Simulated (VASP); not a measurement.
# A VASP study of AlGaAsN (TPSS): structure first, properties next

Aim: relax AlGaAsN, then compute properties on the relaxed cell. The steps: rough relaxation of the start cell, full relaxation (TPSS), density, ELF and potential (TPSS), band structure (TPSS), density of states (TPSS), band structure (r2SCAN) and band structure (HSE06). The cell is invented: it takes the structure of a Materials Project entry for AlGaN2 (space group 156 there), with some of its atoms replaced by other elements, volume scaled by an estimate. It may not be a known or stable phase.

Main program and level: VASP 6.6.1; TPSS; plane waves and PAW (As, Ga_d, Al, N), in the first sound run; inputs show where later runs differ.

### 1. The starting structure

Before any relaxation, the start is as follows. It takes space group P3m1 (No. 156, trigonal). The conventional cell has a = 3.377 Å, b = 3.377 Å, c = 5.472 Å, α = 90.00°, β = 90.00°, γ = 120.00°. Nearest to As lie 1 Al at 2.03 Å and 3 Ga at 2.08 Å. Nearest to Ga lie 3 As at 2.08 Å and 1 N at 2.11 Å. Nearest to Al lie 1 As at 2.03 Å and 3 N at 2.04 Å. Nearest to N lie 3 Al at 2.04 Å and 1 Ga at 2.11 Å. It derives from AlGaN2. it takes the structure of a Materials Project entry for AlGaN2 (space group 156 there), with some of its atoms replaced by other elements, volume scaled by an estimate. Farther neighbours and most contacts between anions are not listed.

Structure file:

```cif
data_structure
_symmetry_space_group_name_H-M 'P3m1'
_symmetry_Int_Tables_number 156
_cell_length_a 3.3768
_cell_length_b 3.3768
_cell_length_c 5.4721
_cell_angle_alpha 90.000
_cell_angle_beta 90.000
_cell_angle_gamma 120.000
_cell_volume 54.04
loop_
_atom_site_label
_atom_site_type_symbol
_atom_site_symmetry_multiplicity
_atom_site_Wyckoff_symbol
_atom_site_fract_x
_atom_site_fract_y
_atom_site_fract_z
_atom_site_occupancy
As1 As 1 a 0.00000 0.00000 0.62816 1
Ga1 Ga 1 c 0.66667 0.33333 0.49717 1
Al1 Al 1 a 0.00000 0.00000 0.99926 1
N1 N 1 c 0.66667 0.33333 0.11180 1
```

### 2. Rough relaxation of the start cell

The start is only an estimate, so a cheap relaxation brings it near a minimum before any careful run. TPSS is an older meta-GGA.

The input, INCAR:

```
SYSTEM = AlGaAsN
PREC = Normal
ENCUT = 520
EDIFF = 1E-05
NELM = 60
ISMEAR = -1
SIGMA = 0.05
LREAL = .FALSE.
ALGO = Normal
METAGGA = TPSS
LASPH = .TRUE.
NBANDS = 19
LORBIT = 11
LWAVE = .FALSE.
LCHARG = .FALSE.
KPAR = 2
IBRION = 2
NSW = 40
ISIF = 3
EDIFFG = -0.04
```

The input, POSCAR:

```
AlGaAsN
1.0
    3.3768400000      0.0000000000      0.0000000000
   -1.6884200000      2.9244290000      0.0000000000
    0.0000000000      0.0000000000      5.4721290000
As Ga Al N
1 1 1 1
Direct
    0.0000000000      0.0000000000      0.6281583900
    0.6666666700      0.3333333300      0.4971742100
    0.0000000000      0.0000000000      0.9992637700
    0.6666666700      0.3333333300      0.1118036400
```

The input, KPOINTS:

```
Automatic mesh
0
Gamma
6 6 3
0 0 0
```

Potentials, in the order of the species: As, Ga_d, Al and N (PBE family, release 64).

On the command line:

```console
$ mpirun -np 2 vasp_std
```

The log of the run:

```text
[banner, memory and clock lines left out]
running    2 mpi-ranks, on    1 nodes
 distrk:  each k-point on    1 cores,    2 groups
 distr:  one band on    1 cores,    1 groups

 POSCAR found type information on POSCAR AsGaAlN
 POSCAR found :  4 types and       4 ions
|                                                                             |
|               ----> ADVICE to this user running VASP <----                  |
|                                                                             |
|     You enforced a specific xc type in the INCAR file but a different       |
|     [... a line on the potential file left out ...]
|     I HOPE YOU KNOW WHAT YOU ARE DOING!                                     |
|                                                                             |

 LDA part: xc-table for (None), standard interpolation
 POSCAR, INCAR and KPOINTS ok, starting setup
 FFT: planning ... GRIDC
 FFT: planning ... GRID_SOFT
 FFT: planning ... GRID
 WAVECAR not read
 entering main loop
       N       E                     dE             d eps       ncg     rms          rms(c)
DAV:   1     0.177010444962E+03    0.17701E+03   -0.12622E+04   744   0.199E+03
DAV:   2    -0.827554306316E+01   -0.18529E+03   -0.17816E+03   785   0.473E+02
DAV:   3    -0.349940672199E+02   -0.26719E+02   -0.26046E+02   893   0.159E+02
DAV:   4    -0.363980800045E+02   -0.14040E+01   -0.13948E+01  1020   0.398E+01
DAV:   5    -0.364618640164E+02   -0.63784E-01   -0.63702E-01  1116   0.749E+00    0.907E+00
DAV:   6    -0.401934861879E+02   -0.37316E+01   -0.40201E+01   646   0.843E+01    0.487E+00
DAV:   7    -0.400036558429E+02    0.18983E+00   -0.41648E+00   900   0.218E+01    0.293E+00
DAV:   8    -0.399197956466E+02    0.83860E-01   -0.65463E-01   832   0.805E+00    0.197E+00
DAV:   9    -0.399377260128E+02   -0.17930E-01   -0.17559E-01   830   0.371E+00    0.508E-01
DAV:  10    -0.399356152379E+02    0.21108E-02   -0.27444E-02   923   0.283E+00    0.493E-01
DAV:  11    -0.399361686340E+02   -0.55340E-03   -0.24796E-03   740   0.500E-01    0.144E-01
DAV:  12    -0.399360788529E+02    0.89781E-04   -0.75661E-04   948   0.558E-01    0.666E-02
DAV:  13    -0.399360999399E+02   -0.21087E-04   -0.17232E-04   732   0.942E-02    0.187E-02
DAV:  14    -0.399361019714E+02   -0.20315E-05   -0.29621E-05   622   0.371E-02
   1 F= -.39936102E+02 E0= -.39936102E+02  d E =-.399361E+02
 curvature:   0.00 expect dE= 0.000E+00 dE for cont linesearch  0.000E+00
 trial: gam= 0.00000 g(F)=  0.568E+01 g(S)=  0.835E+01 ort = 0.000E+00 (trialstep = 0.100E+01)
 search vector abs. value=  0.140E+02
 bond charge predicted
       N       E                     dE             d eps       ncg     rms          rms(c)
DAV:   1    -0.583447806148E+02   -0.18409E+02   -0.31170E+03   717   0.999E+02    0.334E+01
DAV:   2    -0.489525685773E+02    0.93922E+01   -0.21725E+02   869   0.123E+02    0.163E+01
DAV:   3    -0.428540256727E+02    0.60985E+01   -0.92499E+00   987   0.232E+01    0.805E+00
DAV:   4    -0.412175929970E+02    0.16364E+01   -0.38966E+00  1067   0.132E+01    0.156E+00
DAV:   5    -0.411710038950E+02    0.46589E-01   -0.42579E-01   766   0.427E+00    0.860E-01
DAV:   6    -0.411710225379E+02   -0.18643E-04   -0.67380E-02   951   0.239E+00    0.363E-01
DAV:   7    -0.411741233155E+02   -0.31008E-02   -0.11269E-02   802   0.811E-01    0.150E-01
DAV:   8    -0.411742490728E+02   -0.12576E-03   -0.20544E-03   799   0.304E-01    0.400E-02
DAV:   9    -0.411743879011E+02   -0.13883E-03   -0.27937E-04   726   0.128E-01    0.204E-02
DAV:  10    -0.411744405841E+02   -0.52683E-04   -0.82362E-05   703   0.610E-02    0.721E-03
DAV:  11    -0.411744679758E+02   -0.27392E-04   -0.63108E-05   693   0.442E-02    0.446E-03
DAV:  12    -0.411744710794E+02   -0.31036E-05   -0.80320E-06   649   0.218E-02
   2 F= -.41174471E+02 E0= -.41170861E+02  d E =-.123837E+01
[... from here on, the cycles between the ionic steps are left out ...]
   3 F= -.42787342E+02 E0= -.42786107E+02  d E =-.285124E+01
   4 F= -.42800740E+02 E0= -.42799592E+02  d E =-.286464E+01
   5 F= -.42803355E+02 E0= -.42802231E+02  d E =-.286725E+01
   6 F= -.42803371E+02 E0= -.42802241E+02  d E =-.286727E+01
   7 F= -.42969224E+02 E0= -.42966076E+02  d E =-.165853E+00
   8 F= -.42974875E+02 E0= -.42971354E+02  d E =-.171504E+00
   9 F= -.43010827E+02 E0= -.43008240E+02  d E =-.359520E-01
  10 F= -.43015926E+02 E0= -.43014380E+02  d E =-.410509E-01
  11 F= -.43016690E+02 E0= -.43015076E+02  d E =-.763920E-03
  12 F= -.43019084E+02 E0= -.43017646E+02  d E =-.315788E-02
 curvature:  -0.41 expect dE=-0.478E-03 dE for cont linesearch -0.300E-06
 trial: gam=-0.05266 g(F)=  0.799E-03 g(S)=  0.376E-03 ort = 0.113E-03 (trialstep = 0.929E+00)
 search vector abs. value=  0.121E-02
 bond charge predicted
       N       E                     dE             d eps       ncg     rms          rms(c)
DAV:   1    -0.430200781639E+02   -0.98667E-03   -0.95051E-02   661   0.230E+00    0.174E-01
DAV:   2    -0.430198839527E+02    0.19421E-03   -0.40401E-03   839   0.633E-01    0.100E-01
DAV:   3    -0.430196305096E+02    0.25344E-03   -0.43413E-04   873   0.246E-01    0.321E-02
DAV:   4    -0.430196195428E+02    0.10967E-04   -0.13324E-04   771   0.921E-02    0.906E-03
DAV:   5    -0.430196181602E+02    0.13825E-05   -0.11654E-05   420   0.337E-02
  13 F= -.43019618E+02 E0= -.43018176E+02  d E =-.534017E-03
 trial-energy change:   -0.000534  1 .order   -0.000540   -0.001086    0.000005
 step:   0.9251(harm=  0.9251)  dis= 0.00389  next Energy=   -43.019625 (dE=-0.540E-03)
 reached required accuracy - stopping structural energy minimisation
```

Wall time 1.7 min (2 MPI ranks of AMD EPYC 9R45, shared host); peak memory 0.28 GiB.

The logs omit lines about the potential files and the build; timing stands in the text.

Parts of OUTCAR (step 2):

```text
ion  position               nearest neighbor table
   1  0.000  0.000  0.628-   3 2.03   2 2.08   2 2.08   2 2.08
   2  0.667  0.333  0.497-   1 2.08   1 2.08   1 2.08   4 2.11
   3  0.000  0.000  0.999-   1 2.03   4 2.04   4 2.04   4 2.04
   4  0.667  0.333  0.112-   3 2.04   3 2.04   3 2.04   2 2.11

  LATTYP: Found a hexagonal cell.
 ALAT       =     3.3768400000
 C/A-ratio  =     1.6204880895

 Subroutine GETGRP returns: Found  6 space group operations
 (whereof  6 operations were pure point group operations)

The static configuration has the point symmetry C_3v.

 Found     17 irreducible k-points:

   k-points           NKPTS =     17   k-points in BZ     NKDIM =     17   number of bands    NBANDS=     19

   dimension x,y,z NGX =    20 NGY =   20 NGZ =   32
   dimension x,y,z NGXF=    40 NGYF=   40 NGZF=   64

   ENCUT  =  520.0 eV  38.22 Ry    6.18 a.u.   6.28  6.28 10.17*2*pi/ulx,y,z

   NELECT =      26.0000    total number of electrons

 k-points in reciprocal lattice and weights: Automatic mesh
   0.00000000  0.00000000  0.00000000       0.009
   0.16666667 -0.00000000  0.00000000       0.056
   0.33333333 -0.00000000  0.00000000       0.056
   0.50000000 -0.00000000  0.00000000       0.028
   0.16666667  0.16666667  0.00000000       0.056
   0.33333333  0.16666667  0.00000000       0.111
   0.33333333  0.33333333  0.00000000       0.019
   0.00000000  0.00000000  0.33333333       0.019
   0.16666667 -0.00000000  0.33333333       0.056
[...]
-0.16666667  0.50000000  0.33333333       0.111
   0.33333333  0.33333333  0.33333333       0.037

 average (electrostatic) potential at core
       1 -49.1451       2 -65.7934       3 -76.5079       4 -64.1832

 E-fermi :   6.4523

 k-point     1 :       0.0000    0.0000    0.0000
  band No.  band energies     occupation
    ...
      8      -1.8627      2.00000
      9       2.4256      2.00000
     10       2.4256      2.00000
     11       4.1115      2.00000
     12       5.2285      2.00000
     13       6.8089      0.00160
     14       6.8089      0.00160
     15       9.8883      0.00000
     16      11.4750      0.00000
     17      11.4750      0.00000
    ...

 k-point     2 :       0.1667   -0.0000    0.0000
  band No.  band energies     occupation
    ...
     10       2.2108      2.00000
     11       3.9309      2.00000
     12       4.4025      2.00000
     13       6.1667      1.99341
     14       6.3725      1.66297
     15       9.8467      0.00000
     16      11.1247      0.00000
     17      11.7506      0.00000
     18      12.0381      0.00000
     19      12.8119      0.00000

 k-point     3 :       0.3333   -0.0000    0.0000
  band No.  band energies     occupation
    ...
      9      -0.1380      2.00000
     10       1.4156      2.00000
     11       1.8236      2.00000
     12       3.3279      2.00000
     13       5.2722      2.00000
     14       7.4493      0.00000
     15       8.7585      0.00000
     16       9.6616      0.00000
     17      11.1591      0.00000
     18      11.8306      0.00000
    ...

  Total       -0.0057863     -0.0057863      0.0757099     -0.0000000      0.0000000      0.0000000
  in kB       -0.1428605     -0.1428605      1.8692290     -0.0000000      0.0000000      0.0000000
  external PRESSURE =       0.5278360 kB  Pullay stress =       0.0000000 kB

  energy-cutoff  :      520.00
  volume of cell :       64.89
      direct lattice vectors                 reciprocal lattice vectors
     3.524911117 -0.000000000  0.000000000     0.283695097  0.163791454  0.000000000
    -1.762455558  3.052662322 -0.000000000     0.000000000  0.327582908  0.000000000
     0.000000000 -0.000000000  6.030783505    -0.000000000  0.000000000  0.165815934

 POSITION                                       TOTAL-FORCE (eV/Angst)
 -----------------------------------------------------------------------------------
      0.00000     -0.00000      3.81637        -0.000000      0.000000     -0.005510
      1.76246      1.01755      2.66778         0.000000     -0.000000      0.029572
      0.00000     -0.00000      0.28808        -0.000000      0.000000     -0.032175
      1.76246      1.01755      0.68423         0.000000     -0.000000      0.008113
 -----------------------------------------------------------------------------------
    total drift:                               -0.000014      0.000029     -0.047159

  FREE ENERGIE OF THE ION-ELECTRON SYSTEM (eV)
  ---------------------------------------------------
  free  energy   TOTEN  =       -43.0196181602 eV

  energy  without entropy=      -43.0167333786  energy(sigma->0) =      -43.01817577

 reached required accuracy - stopping structural energy minimisation

 total charge
# of ion       s       p       d       tot
------------------------------------------
    1        1.207   1.710   0.042   2.958
    2        0.849   0.924  10.076  11.848
    3        0.365   0.311   0.000   0.676
    4        1.254   2.419   0.000   3.673
--------------------------------------------------
tot          3.674   5.364  10.118  19.155

[... 3 further parts left out ...]
```

CONTCAR:

```
AlGaAsN
   1.00000000000000
     3.5249111165155802   -0.0000000000000000    0.0000000000000000
    -1.7624555582577901    3.0526623222005185   -0.0000000000000000
     0.0000000000000000   -0.0000000000000000    6.0307835047319651
  As              Ga              Al              N
     1     1     1     1
Direct
     0.0000000000000000    0.0000000000000000    0.6328150011931564
     0.6666666699999979    0.3333333300000021    0.4423601480637910
     0.0000000000000000    0.0000000000000000    0.0477690355694113
     0.6666666699999979    0.3333333300000021    0.1134558251736383
```

The k-mesh is coarse for a metal. This relaxation is a rough one on cheap settings, only to bring the start near its minimum. The PAW data sets were made with PBE, which is usual practice but a small mismatch for other functionals. After so large a change of volume the plane waves of the start cell no longer fit, so the final stress carries a basis-set error. The run keeps the 6 symmetry operations of its start, so it cannot find a distortion of lower symmetry.

The steps of the relaxation:

| step | energy less that of the first step (eV) | largest force (eV/Å) | pressure (GPa) | volume (Å³) |
| --- | --- | --- | --- | --- |
| 1 | 0.0000 | 8.4001 | 44.81 | 54.04 |
| 2 | -1.2384 | 1.0056 | -17.79 | 89.28 |
| 3 | -2.8512 | 1.5640 | -5.45 | 69.74 |
| 4 | -2.8646 | 1.7311 | -4.12 | 68.81 |
| 5 | -2.8673 | 1.8827 | -2.69 | 68.02 |
| 6 | -2.8673 | 1.8258 | -3.39 | 68.33 |
| 7 | -3.0331 | 0.3326 | -1.20 | 66.22 |
| 8 | -3.0388 | 0.3057 | -0.54 | 65.80 |
| 9 | -3.0747 | 0.2044 | 0.49 | 64.93 |
| 10 | -3.0798 | 0.2359 | 1.07 | 64.46 |
| 11 | -3.0806 | 0.1387 | -0.80 | 65.20 |
| 12 | -3.0830 | 0.0870 | 0.08 | 64.86 |
| 13 | -3.0835 | 0.0322 | 0.05 | 64.89 |

| conventional cell, symmetrised | before | after | change |
| --- | --- | --- | --- |
| a (Å) | 3.377 | 3.525 | +4.4 % |
| b (Å) | 3.377 | 3.525 | +4.4 % |
| c (Å) | 5.472 | 6.031 | +10.2 % |
| volume (Å³/atom) | 13.51 | 16.22 | +20.1 % |

The atoms that moved most (Å, as changes of fractional coordinates times the final cell):

| atom | dx | dy | dz | length |
| --- | --- | --- | --- | --- |
| Ga2 | 0.000 | 0.000 | -0.331 | 0.331 |
| Al3 | 0.000 | 0.000 | 0.293 | 0.293 |
| As1 | 0.000 | 0.000 | 0.028 | 0.028 |
| N4 | 0.000 | 0.000 | 0.010 | 0.010 |

The relaxed structure:

```xyz
4
Lattice="3.5249 0.0000 0.0000 -1.7625 3.0527 0.0000 0.0000 0.0000 6.0308" Properties=species:S:1:pos:R:3 pbc="T T T"
As    0.0000    0.0000    3.8164
Ga    1.7625    1.0176    2.6678
Al    0.0000    0.0000    6.3189
N     1.7625    1.0176    0.6842
```

Numbers from this step:

* electrons: 26
* bands: 19
* irreducible k-points: 17
* symmetry operations: 6
* free energy (TOTEN): -43.02 eV
* energy at zero smearing: -43.02 eV
* Fermi energy: 6.452 eV
* pressure: 0.05278 GPa
* metallic: yes
* SCF cycles over all ionic steps: 97

It ends with a largest force of 0.032 eV/Å and a pressure of 0.05 GPa.

(Continued in part 2 of 5.)

[Lines on the potential files, build, host, timing and source positions are cut from VASP's logs without a mark.]

[Logs are printed without paths, hosts, clocks, repeated set-up lines and the standing remarks that a program may print on its own settings, such as how far it seeks lower states.]

[Hosts, paths, dates, database ids (printed as entryN), source tags and the programs' standing remarks are cut or masked in the printed files.]

[A measured line is paired with the nearest computed mode of its activity, which favours agreement.]

[In band tables of VASP the shares of atoms and orbitals are scaled to a sum of 1 inside the atoms' spheres.]
